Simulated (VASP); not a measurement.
Given:

```
SnO
1.0
    3.86779     0.00000     0.00000
    0.00000     3.86779     0.00000
    0.00000     0.00000     5.05264
Sn O
2 2
Direct
  0.50000   0.00000   0.76982
  0.00000   0.50000   0.23018
  0.50000   0.50000   0.00000
  0.00000   0.00000   0.00000
```

These are PBE GGA, VASP's PBE PAW potentials (set 64) (plane waves; VASP) values and carry that method's errors. Settings: 600 eV cut-off, 6×6×4 Γ-centred mesh, Gaussian smearing of 0.050 eV, potentials Sn_d O.

Without a dispersion term in the relaxation, distances and binding between the weakly bound layers, chains or molecules are unreliable, and so is what depends on them. Unless said otherwise, spin-orbit coupling is left out, though it shifts the bands of the heavy elements here.

Each row applies one change to this cell, which was relaxed at other settings and keeps the small stress of the first row; at a fixed cut-off the stress holds a Pulay part, so it need not integrate to ΔE exactly. Stress is in GPa, positive when the cell is compressed; gaps are those on the k-mesh, and 0.00 means metallic.

```json
[
 {"change": "none", "ΔE (meV/atom)": "0.0", "σxx": "-0.04", "σyy": "-0.04", "σzz": "-0.08", "largest shear component, with its sign (GPa)": "0.00", "largest force (eV/Å)": "0.000", "gap (eV)": "0.46"},
 {"change": "isotropic strain of -1.5 %", "ΔE (meV/atom)": "11.1", "σxx": "4.45", "σyy": "4.45", "σzz": "3.37", "largest shear component, with its sign (GPa)": "0.00", "largest force (eV/Å)": "0.630", "gap (eV)": "0.31"},
 {"change": "atom 1 (Sn) moved by -0.075 Å along x", "ΔE (meV/atom)": "2.9", "σxx": "0.22", "σyy": "-0.03", "σzz": "0.03", "largest shear component, with its sign (GPa)": "-0.84", "largest force (eV/Å)": "0.314", "gap (eV)": "0.46"},
 {"change": "uniaxial strain of +3.0 % along y with the ions relaxed", "ΔE (meV/atom)": "3.7", "σxx": "-2.09", "σyy": "-2.37", "σzz": "-0.28", "largest shear component, with its sign (GPa)": "0.00", "largest force (eV/Å)": "0.002", "gap (eV)": "0.70"},
 {"change": "isotropic strain of +0.5 %", "ΔE (meV/atom)": "0.8", "σxx": "-1.34", "σyy": "-1.34", "σzz": "-1.09", "largest shear component, with its sign (GPa)": "0.00", "largest force (eV/Å)": "0.192", "gap (eV)": "0.51"},
 {"change": "atom 2 (Sn) moved by -0.200 Å along y", "ΔE (meV/atom)": "22.1", "σxx": "0.08", "σyy": "1.81", "σzz": "0.83", "largest shear component, with its sign (GPa)": "2.55", "largest force (eV/Å)": "1.019", "gap (eV)": "0.48"},
 {"change": "shear strain γ_xy = -1.0 %", "ΔE (meV/atom)": "0.4", "σxx": "-0.03", "σyy": "-0.03", "σzz": "-0.07", "largest shear component, with its sign (GPa)": "0.74", "largest force (eV/Å)": "0.000", "gap (eV)": "0.45"},
 {"change": "uniaxial strain of -0.5 % along x", "ΔE (meV/atom)": "0.3", "σxx": "0.65", "σyy": "0.35", "σzz": "0.19", "largest shear component, with its sign (GPa)": "0.00", "largest force (eV/Å)": "0.054", "gap (eV)": "0.44"},
 {"change": "biaxial strain of -2.0 % in the yz plane", "ΔE (meV/atom)": "9.3", "σxx": "2.83", "σyy": "4.30", "σzz": "3.27", "largest shear component, with its sign (GPa)": "0.00", "largest force (eV/Å)": "0.609", "gap (eV)": "0.37"}
]
```

Failed runs are left out, and for metals the shear rows, which the mesh's noise covers.

The compound is SnO in the litharge structure.
